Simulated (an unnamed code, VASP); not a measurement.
# Cross-check of Ti35Co between VASP and the unnamed code, part 2 of 2

Wanted: the spread between two codes on one cell, functional and k mesh. The structure shown is the end of the VASP relaxation below.

VASP 6.6.1 and the unnamed code.

So far: The starting structure; VASP: relaxation, PBEsol.

In doubt: too few empty bands were carried, so the values of those runs are not to be relied on.

### Step 3. The unnamed code: single point, PBEsol

Level of this step: the unnamed code beside VASP: Kohn-Sham DFT, plane waves, PBEsol (unnamed code).

The unnamed code runs on its default PAW (the set named soft_2) files.

The same cell, functional, mesh and smearing now go to the unnamed code, which takes its cutoff from its data sets.

input.yaml

```yaml
crystal:
  lattice:
    - [8.6637891, 0.0, 0.0]
    - [-4.33189455, 7.50306145, 0.0]
    - [0.0, 0.0, 9.15942453]
  atoms:
    - { symbol: Co, position: [0.99999803, 1.0e-07, 4.9e-07], spin: 0.6 }
    - { symbol: Ti, position: [6.45e-06, 7.63e-06, 0.49999897] }
    - { symbol: Ti, position: [0.99282287, 0.32554528, 1.64e-06] }
    - { symbol: Ti, position: [0.00259548, 0.33368928, 0.49999826] }
    - { symbol: Ti, position: [0.99281355, 0.66726768, 0.99999966] }
    - { symbol: Ti, position: [0.00258406, 0.66889655, 0.50000035] }
    - { symbol: Ti, position: [0.33273196, 0.00717614, 0.99999944] }
    - { symbol: Ti, position: [0.33109997, 0.99740458, 0.50000069] }
    - { symbol: Ti, position: [0.33272633, 0.32555265, 9.8e-07] }
    - { symbol: Ti, position: [0.33109328, 0.33369106, 0.4999989] }
    - { symbol: Ti, position: [0.33333909, 0.66667016, 1.6e-07] }
    - { symbol: Ti, position: [0.33333535, 0.66666875, 0.50000009] }
    - { symbol: Ti, position: [0.67444696, 0.0071797, 1.6e-06] }
    - { symbol: Ti, position: [0.6663034, 0.99740785, 0.49999847] }
    - { symbol: Ti, position: [0.66666924, 0.33333949, 1.78e-06] }
    - { symbol: Ti, position: [0.66667291, 0.3333428, 0.49999834] }
    - { symbol: Ti, position: [0.67445081, 0.66726352, 1.26e-06] }
    - { symbol: Ti, position: [0.66630935, 0.66889222, 0.49999885] }
    - { symbol: Ti, position: [0.10742538, 0.21485008, 0.24424141] }
    - { symbol: Ti, position: [0.10742859, 0.21485062, 0.75575792] }
    - { symbol: Ti, position: [0.1119719, 0.5559871, 0.24678543] }
    - { symbol: Ti, position: [0.11197323, 0.55598868, 0.75321502] }
    - { symbol: Ti, position: [0.10741927, 0.89257138, 0.24424113], spin: 0.6 }
    - { symbol: Ti, position: [0.10742017, 0.89257163, 0.7557586] }
    - { symbol: Ti, position: [0.44662591, 0.22331785, 0.25207522] }
    - { symbol: Ti, position: [0.44662503, 0.22331752, 0.74792425] }
    - { symbol: Ti, position: [0.44401245, 0.55598467, 0.24678712] }
    - { symbol: Ti, position: [0.44401282, 0.55598531, 0.75321304] }
    - { symbol: Ti, position: [0.44401364, 0.88802493, 0.24678688] }
    - { symbol: Ti, position: [0.44401167, 0.88802378, 0.75321345] }
    - { symbol: Ti, position: [0.77668839, 0.22331467, 0.25207418] }
    - { symbol: Ti, position: [0.77668719, 0.22331414, 0.74792674] }
    - { symbol: Ti, position: [0.77668856, 0.55337413, 0.25207401] }
    - { symbol: Ti, position: [0.77668818, 0.55337529, 0.74792602] }
    - { symbol: Ti, position: [0.78515474, 0.89257785, 0.24423667], spin: 0.6 }
    - { symbol: Ti, position: [0.78515373, 0.89257497, 0.75576298], spin: 0.6 }
hamiltonian:
  xc: pbesol
  pseudopotentials: { kind: paw }
magnetization:
  spin_polarized: true
kpoints:
  mp_grid: { grid: [5, 5, 4] }
scf:
  occupations: { method: methfessel_paxton, width: 0.2 }
  n_extra_bands: 16
output:
  forces: true
  eigenvalues: true
  write_density: true
  write_potential: true
  elf: true
  volumetric_format: npy
```

On the command line:

```console
$ dft run input.yaml --threads 8 --pin off --max-ram 18432MiB --backend cpu --events-out ev --progress --plain --runs-dir out
```

Numbers of over 12 decimals in the logs are rounded to 6 here.

What it wrote:

```text
Warning: the band count 235 (scf.n_extra_bands) hosts the net moment |M| = 2.4000 μB (N_el = 437) but caps the reachable moment at 2·n_bands − N_el = 33.0000 μB, below the 264 bands that the automatic rule leaves for it — a moment growing past the seed, or the majority channel's smearing tail, pins there with fewer empty majority states than that count leaves; raise or omit scf.n_extra_bands unless the cap is intended
scf.n_extra_bands = 16 over 219 filled bands (N_el = 437.0): the run solves 235 bands
Engine: dft, aarch64-unknown-linux-gnu
Pseudopotentials: kind: paw
Pseudopotential: Co, paw, valence charge 17, recommended cutoff 420 eV (normal), Co.paw
Pseudopotential: Ti, paw, valence charge 12, recommended cutoff 420 eV (normal), Ti.paw
Functional definition: PBEsol
  exchange = pbesol_x
  correlation = pbesol_c
Crystal: 36 atoms, lattice volume = 595.408 Å³
Basis set: ecut = 420 eV, 11653 PW (Γ), exchange–correlation on 120×120×128 points (8 copies of the dense FFT grid, shifted against one another)
Bands: 235, of which v1, the nominal top of the filled ones, is band 219 counted from 1 (218 counted from 0)
Symmetry: 1 space group operations
Space group: P1 (ITA 1), of the structure as read, at distance tolerance 8.4e-5 Å
Magnetic group: BNS 1.1 (UNI 1), of the structure as read, at distance tolerance 8.4e-5 Å
k-points: 51 of 100 (time reversal used)
Non-local potential: Co, projectors of the file, l = 0: 3, l = 1: 2, l = 2: 3, l = 3: 1
Non-local potential: Ti, projectors of the file, l = 0: 3, l = 1: 2, l = 2: 3, l = 3: 1
PAW form: soft (Blöchl's): semilocal exchange-correlation on the pseudo side does not see the compensation charge
PAW frozen core: Co, regenerated for the run's functional, and the local potential with it (the file was generated under x = pbe(κ = 0.804, μ = 0.219515), c = pbe(β = 0.066725))
PAW frozen core: Ti, regenerated for the run's functional, and the local potential with it (the file was generated under x = pbe(κ = 0.804, μ = 0.219515), c = pbe(β = 0.066725))
PAW one-centre angular grid: Co, 590 points (default); XC on 64 Gauss nodes
PAW one-centre angular grid: Ti, 590 points (default); XC on 64 Gauss nodes
Initial density: superposition of atomic densities (chi_scale 0.1, normalization cell)
Starting moments: Σ|m| = 2.4 μB on 4 of 36 sites
Initial wavefunctions: pseudopotential atomic-orbital guess
Functional: x = pbesol(κ = 0.804, μ = 0.123457), c = pbesol(β = 0.046)
SCF iter   1: F=—  HF=-91687.512801 eV  |F-HF|=—  |Δ(HF+E_count)|=         —  Δρ=3.59e-2 (↑3.41e-2 ↓3.59e-2)  dr2=2.65e1  dr2_m=1.19e0  M=1.889 μB ∫|m|=2.335 μB  β_m=0.30  ethr=3.10e-3  ⟨swp⟩=6.6  Hψ=92212  notcnv=0
Mixer restart at iter 1: flushing history
preconditioner: auto → Kerker (q_TF=auto, 2.591 Å⁻¹)  [metal: Δε(μ)=0.001 eV  Ē_g=2.304 eV  σ=0.200 eV  W_gap=0.00  n_scr=162 (ndim 8)  ℏωp=18.6 eV  f_vac=0.000  D(μ)=37.16/eV (n_scr^D=392)]
spin=Collinear: Kerker preconditioning applied to the charge; magnetization (m = ρ↑ − ρ↓) channel mixes plain (no charge-response kernel on spin).
SCF iter   2: F=—  HF=-91681.227839 eV  |F-HF|=—  |Δ(HF+E_count)|=    6.28e0  Δρ=2.48e-2 (↑2.48e-2 ↓2.17e-2)  dr2=9.64e0  dr2_m=9.73e-1  M=2.051 μB ∫|m|=2.484 μB  β_m=0.52  ethr=3.10e-3  ⟨swp⟩=2.1  Hψ=38496  notcnv=0
SCF iter   3: F=—  HF=-91679.618768 eV  |F-HF|=—  |Δ(HF+E_count)|=    1.61e0  Δρ=1.43e-2 (↑1.43e-2 ↓9.35e-3)  dr2=3.26e0  dr2_m=1.16e-1  M=1.376 μB ∫|m|=1.984 μB  β_m=0.45  ethr=2.21e-3  ⟨swp⟩=4.4  Hψ=54587  notcnv=0
SCF iter   4: F=—  HF=-91679.167646 eV  |F-HF|=—  |Δ(HF+E_count)|=   4.51e-1  Δρ=6.67e-3 (↑4.28e-3 ↓6.67e-3)  dr2=8.14e-1  dr2_m=3.07e-2  M=1.654 μB ∫|m|=2.081 μB  β_m=0.59  ethr=7.46e-4  ⟨swp⟩=2.2  Hψ=52804  notcnv=0
SCF iter   5: F=—  HF=-91679.416162 eV  |F-HF|=—  |Δ(HF+E_count)|=   2.49e-1  Δρ=5.32e-3 (↑2.95e-3 ↓5.32e-3)  dr2=4.08e-1  dr2_m=5.55e-2  M=1.371 μB ∫|m|=1.809 μB  β_m=0.80  ethr=1.86e-4  ⟨swp⟩=2.0  Hψ=32540  notcnv=0
SCF iter   6: F=—  HF=-91679.447898 eV  |F-HF|=—  |Δ(HF+E_count)|=   3.17e-2  Δρ=7.97e-3 (↑7.97e-3 ↓4.18e-3)  dr2=9.38e-1  dr2_m=4.66e-2  M=0.994 μB ∫|m|=1.531 μB  β_m=0.71  ethr=9.33e-5  ⟨swp⟩=2.7  Hψ=50688  notcnv=0
SCF iter   7: F=—  HF=-91679.456260 eV  |F-HF|=—  |Δ(HF+E_count)|=   8.36e-3  Δρ=2.49e-3 (↑1.83e-3 ↓2.49e-3)  dr2=1.52e-1  dr2_m=1.40e-2  M=0.992 μB ∫|m|=1.408 μB  β_m=0.62  ethr=9.33e-5  ⟨swp⟩=2.2  Hψ=49680  notcnv=0
SCF iter   8: F=—  HF=-91679.440274 eV  |F-HF|=—  |Δ(HF+E_count)|=   1.60e-2  Δρ=2.62e-3 (↑2.62e-3 ↓7.10e-4)  dr2=3.90e-2  dr2_m=1.16e-2  M=0.900 μB ∫|m|=1.316 μB  β_m=0.70  ethr=3.47e-5  ⟨swp⟩=2.0  Hψ=31886  notcnv=0
SCF iter   9: F=—  HF=-91679.450357 eV  |F-HF|=—  |Δ(HF+E_count)|=   1.01e-2  Δρ=1.21e-3 (↑1.21e-3 ↓5.61e-4)  dr2=1.96e-2  dr2_m=3.20e-3  M=0.854 μB ∫|m|=1.195 μB  β_m=0.75  ethr=8.93e-6  ⟨swp⟩=2.4  Hψ=39512  notcnv=0
[...]
iteration 17: the input's own smearing fills from here on; a Gaussian of 0.2 eV has filled iterations ahead of it
[...]
SCF iter  35: F=-91679.017748 eV  HF=-91679.017764 eV  |F-HF|=1.59e-5  |Δ(HF+E_count)|=   1.51e-5  S|Δr|=    0.00e0  Δρ=4.55e-5 (↑2.51e-5 ↓4.55e-5)  dr2=1.97e-5  dr2_m=4.43e-6  M=0.743 μB ∫|m|=0.970 μB  β_m=0.76  ethr=4.54e-10  ⟨swp⟩=9.1  Hψ=87888  notcnv=0
[...]
SCF iter  40: F=-91679.017771 eV  HF=-91679.017775 eV  |F-HF|=3.68e-6  |Δ(HF+E_count)|=   4.86e-7  S|Δr|=    0.00e0  Δρ=1.15e-5 (↑8.15e-6 ↓1.15e-5)  dr2=3.89e-6  dr2_m=9.11e-8  M=0.700 μB ∫|m|=0.916 μB  β_m=0.43  ethr=4.54e-10  ⟨swp⟩=3.6  Hψ=56051  notcnv=0
SCF iter  41: F=-91679.017773 eV  HF=-91679.017775 eV  |F-HF|=1.02e-6  |Δ(HF+E_count)|=   4.74e-8  S|Δr|=    0.00e0  Δρ=8.12e-6 (↑4.00e-6 ↓8.12e-6)  dr2=1.10e-6  dr2_m=3.82e-8  M=0.701 μB ∫|m|=0.917 μB  β_m=0.42  ethr=4.54e-10  ⟨swp⟩=2.0  Hψ=30285  notcnv=0
SCF iter  42: F=-91679.017774 eV  HF=-91679.017774 eV  |F-HF|=8.77e-8  |Δ(HF+E_count)|=   5.87e-8  S|Δr|=    0.00e0  Δρ=2.30e-6 (↑2.02e-6 ↓2.30e-6)  dr2=1.04e-7  dr2_m=6.48e-9  M=0.702 μB ∫|m|=0.919 μB  β_m=0.71  ethr=2.29e-11  ⟨swp⟩=9.9  Hψ=190478  notcnv=0
SCF iter  43: F=-91679.017774 eV  HF=-91679.017774 eV  |F-HF|=3.27e-8  |Δ(HF+E_count)|=   5.12e-9  S|Δr|=    0.00e0  Δρ=1.03e-6 (↑1.03e-6 ↓8.97e-7)  dr2=3.44e-8  dr2_m=1.68e-9  M=0.702 μB ∫|m|=0.918 μB  β_m=0.68  ethr=2.29e-11  ⟨swp⟩=8.5  Hψ=141800  notcnv=0
SCF iter  44: F=-91679.017774 eV  HF=-91679.017774 eV  |F-HF|=7.71e-8  |Δ(HF+E_count)|=   2.72e-9  S|Δr|=    0.00e0  Δρ=2.00e-6 (↑1.57e-6 ↓2.00e-6)  dr2=8.20e-8  dr2_m=1.05e-9  M=0.702 μB ∫|m|=0.919 μB  ethr=7.86e-12  ⟨swp⟩=8.1  Hψ=137131  notcnv=0
SCF 1 converged in 44 iterations: F = -91679.017774 eV  dr2 = 8.20e-8
  greatest PAW one-centre occupation: 1.000 electrons in one spin orbital (limit 2), on the Co atom at site 0 (counted from 0), in its partial waves of l = 1
WARN: the bands leave out some 2.377e-3 electrons a cell, over the threshold 1e-3 (by scf.eigensolver.empty_state_threshold): the first level above them, at 14.3887 eV, would hold -2.751e-3 of 1 at k-index 7 (spin ↑), k = (0.0000, 0.4000, 0.0000) — raise scf.n_extra_bands (try 264 bands in all)
this state was not tested for a lower state beside it, because cold or Methfessel-Paxton smearing, or corrected tetrahedra, fill the levels in a way that the test cannot read (fill_not_monotonic; see scf.lower_state_search)
SCF converged after 44 iterations
Magnetization: 0.7019 μB (218.8509 up, 218.1491 down)
Absolute magnetization: 0.9290 μB (∫|ρ↑−ρ↓|, with the PAW one-centre terms)
Spin contamination: 0.0888 ħ² per cell (⟨S²⟩ above its minimum at these occupations)
Per-site moments (μB) at R_I (Å): [(0.447920, 1.137404), (-0.010193, 1.172995), (0.013873, 1.137798), (0.00567122, 1.168928), (0.013868, 1.137761), (0.0056673, 1.168912), (0.013869, 1.137828), (0.00567174, 1.168937), (0.013874, 1.137828), (0.00567192, 1.168925), (-0.012935, 1.157051), (-0.00712241, 1.176709), (0.013871, 1.137798), (0.00566843, 1.168928), (-0.00128284, 1.170825), (-0.0028183, 1.158107), (0.013869, 1.1 [...]
Free energy (F): -91679.017774 eV
Harris-Foulkes:  -91679.017774 eV  (|F-HF|=7.71e-8)
Internal energy: -91679.065411 eV  (E = F + TS)
E sigma→0 (E₀):  -91679.029683 eV
Entropy (-TS):   0.047636 eV (1.323 meV/atom)
Fermi energy:    13.929615 eV
--- Per-component energies (eV) ---
  E_band       = -5525.488902
  E_kinetic    = 10013.518633
  E_local      = -31413.290812  (includes V_loc(G=0)·N_el)
  E_nonlocal   = 784.803203
  E_hartree    = 13009.518273
  E_xc         = -3550.789661
  E_vxc        = -4468.535891  (∫ρ·V_xc dr)
  E_paw        = -37273.108270  (= ΣΔE_a)
  E_vpaw       = -6461.006038  (= ΣTr[D̂ρ^β])
  E_aug_tail   = 0.003844  (compensation charges beyond the density's cutoff)
  E_ewald      = -43254.787491
  E_core_change = 5.066870  (= ΣΔE_core)
  E_smearing   = 0.047636  (= −TS)
  E_closure    = 0.000000  (closes the sum)
  Σ components = -91679.017774   (vs F -91679.017774, Δ=0.00e0)
--- Forces (eV/Å), atoms counted from 1 ---
  atom   1  Co    -0.00000020     0.00000195    -0.00000508
  atom   2  Ti    -0.00013659    -0.00026947     0.00004911
  atom   3  Ti     0.00812191     0.01525431    -0.00016541
  atom   4  Ti    -0.00828195     0.01189568     0.00014849
  atom   5  Ti     0.01777139    -0.00015922     0.00003945
  atom   6  Ti     0.00654495    -0.01270148    -0.00003334
  atom   7  Ti     0.00870383    -0.01462189     0.00007215
  atom   8  Ti     0.01416192     0.00120342    -0.00007431
  atom   9  Ti    -0.00809114     0.01493834    -0.00006062
  atom  10  Ti     0.00830502     0.01180781     0.00003660
  atom  11  Ti    -0.00014612    -0.00011530     0.00003746
  atom  12  Ti    -0.00009255    -0.00004391    -0.00002896
  atom  13  Ti    -0.00890785    -0.01488485    -0.00014023
  atom  14  Ti    -0.01399668     0.00103178     0.00012598
  atom  15  Ti     0.00004386    -0.00046464    -0.00012745
  atom  16  Ti    -0.00006250    -0.00046671     0.00013857
  atom  17  Ti    -0.01775549    -0.00007603    -0.00005387
  atom  18  Ti    -0.00646241    -0.01242151     0.00003283
  atom  19  Ti     0.00001495     0.00933312    -0.01650772
  atom  20  Ti    -0.00015840     0.00933203     0.01653484
  atom  21  Ti    -0.00424153    -0.00250960     0.02616120
  atom  22  Ti    -0.00427825    -0.00267482    -0.02616673
  atom  23  Ti     0.00828010    -0.00447747    -0.01658716
  atom  24  Ti     0.00821300    -0.00447834     0.01657386
[...]
atom  29  Ti    -0.00007557     0.00515475     0.02612368
  atom  30  Ti     0.00006566     0.00523246    -0.02612659
  atom  31  Ti     0.01072297    -0.00630051     0.00185128
  atom  32  Ti     0.01080398    -0.00628049    -0.00187146
  atom  33  Ti    -0.00004305     0.01248280     0.00174646
  atom  34  Ti    -0.00004785     0.01234960    -0.00174766
  atom  35  Ti    -0.00815133    -0.00472120    -0.01637281
  atom  36  Ti    -0.00818914    -0.00458787     0.01638572
  max |Σ_I F_I| component: 4.30e-6 eV/Å
--- Band table (eV; the first three rows and the last of 102) ---
  k-point 0 ↑: bands = [... 215 lower, 13.7392, 13.7394, 13.7481, 13.8686, 14.0111, 14.0338, 14.0338, 14.0470, ... 12 higher]
  k-point 1 ↑: bands = [... 215 lower, 13.7719, 13.7890, 13.8259, 13.8339, 13.9761, 14.0342, 14.0413, 14.0414, ... 12 higher]
  k-point 2 ↑: bands = [... 215 lower, 13.7912, 13.8249, 13.8785, 13.9069, 14.0177, 14.0219, 14.0735, 14.0736, ... 12 higher]
  k-point 50 ↓: bands = [... 215 lower, 13.7981, 13.8494, 13.9025, 13.9532, 13.9762, 14.0256, 14.0708, 14.1046, ... 12 higher]
```

Wall time 73 min (8 threads of Arm Neoverse N1, shared host); peak memory 13 GiB; 9.6 h of CPU time.

In the SCF lines HF is the Harris–Foulkes energy and dr2 the Hartree energy of the density residual, in eV; the loop may stop once dr2 is under the threshold and the program's other checks hold. Hψ counts applications of the Hamiltonian.

### Step 4. Comparison

Known differences besides the potentials themselves: the data sets hold 437 valence electrons in the unnamed code (default PAW (the set named soft_2) files) and 149 in VASP; the cutoff is 420 eV in the unnamed code and 300 eV in VASP (PREC = Normal, projectors in real space); the unnamed code makes its cores anew for this functional, VASP keeps those of its PBE data sets; site moments are counted in spheres of each program's own size; the unnamed code's log warns that its bands leave out some electrons. Total energies have different zeros and are not compared.

The two programs side by side:

```
          quantity  unnamed  VASP  difference
 total moment (μB)    0.70  0.22       +0.48
moment on Co1 (μB)    0.45  0.14       +0.31
```

At this near-relaxed geometry the largest component of a force difference is 25 meV/Å. VASP's last cycles still show a density residual of 3e-03, so its state may not be settled. By their total or site moments the two runs ended in different magnetic states; the other differences may follow from that, so they don't measure the programs' precision.

### Step 5. Outcome

- difference in total moment (single point, PBEsol): 0.48 μB

The difference in total moment is 0.48 μB (single point, PBEsol). The runs of the single point, PBEsol pair ended with unlike moments, so it says little about numerical agreement. What causes the difference of the single point, PBEsol pair stays open here. How closely two codes agree says nothing of how well the functional describes the real material.

[Lines on the potential files, build, host, timing and source positions are cut from VASP's logs without a mark.]

[Logs are printed without paths, hosts, clocks, repeated set-up lines and the standing remarks that a program may print on its own settings, such as how far it seeks lower states.]

[Hosts, paths, dates, database ids (printed as entryN), source tags and the programs' standing remarks are cut or masked in the printed files.]

[The remark on too few empty bands rests on warnings of the unnamed-code runs; the VASP runs of these pairs gave none.]
